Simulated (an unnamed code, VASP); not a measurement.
# Zr2CO2 (Zr2CO2 MXene, 4 layers) in two plane-wave programs

Wanted: the spread between two codes on one cell, functional and k mesh. The cell is taken from a series of runs on this material, whose earlier steps may have relaxed, scaled, displaced or heated it; both programs get it as it stands.

Calculated with the unnamed code; plane waves, with VASP 6.6.1 beside it; PBE with D3(BJ).

### 1. The structure

The cell holds 80 atoms: 16 C, 32 Zr and 32 O. Cell: a = 6.752 Å, b = 6.752 Å, c = 40.780 Å, α = 90.0°, β = 90.0°, γ = 120.0°. It derives from Zr2CO2 (Zr2CO2 MXene). As first built, before any earlier steps moved the atoms or strained the cell (in the runner's words): 4 layers of Zr2CO2 MXene (a = 3.31 A), 2 x 2 cells, biaxial strain +2 %, every second layer slid by 0.500 of a1 + 2 a2; facing atoms 2.84, 2.72, 2.82 A apart;. Vacuum lies along c.

### 2. VASP: single point, PBE with D3(BJ)

With cell and atoms fixed, the geometry can't cause a difference; cores, projectors, grids and the points listed under the comparison can.

Lines of VASP's logs that name or quote its potential files are left out.

INCAR reads:

```
SYSTEM = Zr2CO2
PREC = Accurate
ENCUT = 520
EDIFF = 1E-06
NELM = 120
ISMEAR = -1
SIGMA = 0.025
LREAL = Auto
ALGO = Normal
GGA = PE
IVDW = 12
NBANDS = 376
LASPH = .TRUE.
LORBIT = 11
LWAVE = .FALSE.
LCHARG = .FALSE.
ISIF = 2
GGA_COMPAT = .FALSE.
EFERMI = MIDGAP
KPAR = 4
```

POSCAR reads:

```
Zr2CO2
1.0
    6.7524000000      0.0000000000      0.0000000000
   -3.3762000000      5.8477500000      0.0000000000
    0.0000000000      0.0000000000     40.7800000000
C Zr O
16 32 32
Direct
    0.0040400000      0.0001700000      0.2283500000
    0.0035100000      0.5016500000      0.2282000000
    0.4975100000      0.9955800000      0.2283000000
    0.4971700000      0.4989300000      0.2279400000
    0.2493200000      0.5010600000      0.4104400000
    0.2524500000      0.0031600000      0.4103400000
    0.7511000000      0.5012400000      0.4104600000
    0.7496500000      0.0001400000      0.4104000000
    0.9998100000      0.0021300000      0.5900300000
    0.9997800000      0.5004000000      0.5899200000
    0.5025800000      0.0010500000      0.5899700000
    0.5015200000      0.5029500000      0.5899000000
    0.2507800000      0.5028900000      0.7722600000
    0.2505600000      0.9981100000      0.7717100000
    0.7511700000      0.5019100000      0.7720800000
    0.7524500000      0.9996700000      0.7716800000
    0.1670400000      0.3349700000      0.2619300000
    0.3320200000      0.1635000000      0.1944800000
    0.1671500000      0.8351900000      0.2614400000
    0.3312100000      0.6648900000      0.1941500000
    0.6677000000      0.3345900000      0.2615400000
    0.8317400000      0.1671400000      0.1940700000
    0.6669700000      0.8342300000      0.2615200000
    0.8358600000      0.6686400000      0.1946600000
    0.4165500000      0.8320900000      0.4442700000
    0.5883200000      0.6687500000      0.3765700000
    0.4182000000      0.3349500000      0.4443200000
    0.5823900000      0.1667000000      0.3766800000
    0.9152200000      0.8311700000      0.4439500000
    0.0856400000      0.6657200000      0.3763800000
    0.9168400000      0.3341100000      0.4440800000
    0.0830100000      0.1677100000      0.3769400000
    0.1663300000      0.3353600000      0.6230400000
    0.3323100000      0.1661200000      0.5568300000
    0.1647900000      0.8338000000      0.6233500000
    0.3358600000      0.6666300000      0.5562100000
    0.6650300000      0.3336900000      0.6230500000
    0.8320800000      0.1646800000      0.5566000000
    0.6634400000      0.8299800000      0.6235500000
    0.8307100000      0.6655700000      0.5564000000
    0.4154600000      0.8320600000      0.8053100000
    0.5860800000      0.6706300000      0.7385700000
    0.4165800000      0.3320700000      0.8058100000
    0.5835800000      0.1675200000      0.7390100000
    0.9160800000      0.8362000000      0.8052500000
    0.0819000000      0.6661700000      0.7381800000
    0.9178100000      0.3343500000      0.8059900000
    0.0863300000      0.1692600000      0.7382300000
    0.3355100000      0.1665400000      0.2841900000
    0.1688100000      0.3358600000      0.1715100000
    0.3359300000      0.6669800000      0.2843300000
    0.1633700000      0.8342800000      0.1713600000
    0.8343800000      0.1682000000      0.2844100000
    0.6660200000      0.3344600000      0.1715300000
    0.8356300000      0.6668300000      0.2846300000
    0.6660600000      0.8341700000      0.1721100000
    0.5811000000      0.6652800000      0.4666500000
    0.4182100000      0.8343200000      0.3541800000
    0.5837900000      0.1682700000      0.4668000000
    0.4154300000      0.3314900000      0.3535500000
    0.0847300000      0.6696500000      0.4666400000
    0.9152300000      0.8326600000      0.3538900000
    0.0854600000      0.1683100000      0.4670700000
    0.9148700000      0.3284600000      0.3539300000
    0.3352000000      0.1670500000      0.6462700000
    0.1673700000      0.3330700000      0.5334400000
    0.3368100000      0.6688900000      0.6464500000
    0.1655800000      0.8340300000      0.5334400000
    0.8355800000      0.1693500000      0.6461600000
    0.6671200000      0.3343600000      0.5334500000
    0.8348400000      0.6663600000      0.6463100000
    0.6682200000      0.8315800000      0.5334300000
    0.5835700000      0.6652200000      0.8284400000
    0.4149900000      0.8340300000      0.7156300000
    0.5868000000      0.1682700000      0.8277700000
    0.4157800000      0.3300700000      0.7154900000
    0.0821900000      0.6660200000      0.8280300000
    0.9154300000      0.8315700000      0.7149100000
    0.0864700000      0.1694400000      0.8283700000
    0.9166400000      0.3330800000      0.7154800000
```

KPOINTS reads:

```
Automatic mesh
0
Gamma
3 3 1
0 0 0
```

Potentials, in the order of the species: C, Zr_sv and O (PBE family, release 64).

On the command line:

```sh
mpirun -np 8 vasp_std
```

Numbers of over 12 decimals in the logs are rounded to 6 here.

Output:

```text
[banner, memory and clock lines left out]
running    8 mpi-ranks, on    1 nodes
[...]
|                                                                             |
|           W    W    AA    RRRRR   N    N  II  N    N   GGGG   !!!           |
|           W    W   A  A   R    R  NN   N  II  NN   N  G    G  !!!           |
|           W    W  A    A  R    R  N N  N  II  N N  N  G       !!!           |
|           W WW W  AAAAAA  RRRRR   N  N N  II  N  N N  G  GGG   !            |
|           WW  WW  A    A  R   R   N   NN  II  N   NN  G    G                |
|           W    W  A    A  R    R  N    N  II  N    N   GGGG   !!!           |
|                                                                             |
|     For optimal performance we recommend to set                             |
|       NCORE = 2 up to number-of-cores-per-socket                            |
|     NCORE specifies how many cores store one orbital (NPAR=cpu/NCORE).      |
|     This setting can greatly improve the performance of VASP for DFT.       |
|     The default, NCORE=1 might be grossly inefficient on modern             |
|     multi-core architectures or massively parallel machines. Do your        |
|     Unfortunately you need to use the default for GW and RPA                |
|     calculations (for HF NCORE is supported but not extensively tested      |
|     yet).                                                                   |
|                                                                             |

 LDA part: xc-table for (Slater+PW92), standard interpolation
 POSCAR, INCAR and KPOINTS ok, starting setup
[...]
entering main loop
       N       E                     dE             d eps       ncg     rms          rms(c)
DAV:   1     0.723781619744E+04    0.72378E+04   -0.33639E+05  3840   0.163E+03
DAV:   2    -0.513803425741E+02   -0.72892E+04   -0.70618E+04  4400   0.481E+02
DAV:   3    -0.828092468243E+03   -0.77671E+03   -0.76835E+03  4864   0.141E+02
DAV:   4    -0.903844274509E+03   -0.75752E+02   -0.75667E+02  6280   0.371E+01
[...]
DAV:  26    -0.754997842254E+03   -0.41709E-05   -0.28099E-07  2496   0.481E-04    0.167E-04
DAV:  27    -0.754997843254E+03   -0.10002E-05   -0.66377E-08  2368   0.317E-04    0.950E-05
DAV:  28    -0.754997843749E+03   -0.49513E-06   -0.37813E-08  2336   0.214E-04
   1 F= -.77434954E+03 E0= -.77434954E+03  d E =-.118974E-07
```

Hardware: 8 MPI ranks of Intel Xeon 6975P-C (Granite Rapids), shared host.

From OUTCAR (step 2):

```text
  FREE ENERGIE OF THE ION-ELECTRON SYSTEM (eV)
  ---------------------------------------------------
  free  energy   TOTEN  =      -774.3495449852 eV

  energy  without entropy=     -774.3495449733  energy(sigma->0) =     -774.34954498
```

[end of part 1 of 2]

[Lines on the potential files, build, host, timing and source positions are cut from VASP's logs without a mark.]

[Logs are printed without paths, hosts, clocks, repeated set-up lines and the standing remarks that a program may print on its own settings, such as how far it seeks lower states.]

[Hosts, paths, dates, database ids (printed as entryN), source tags and the programs' standing remarks are cut or masked in the printed files.]

[VASP runs that did not converge can be left out without a line of their own.]
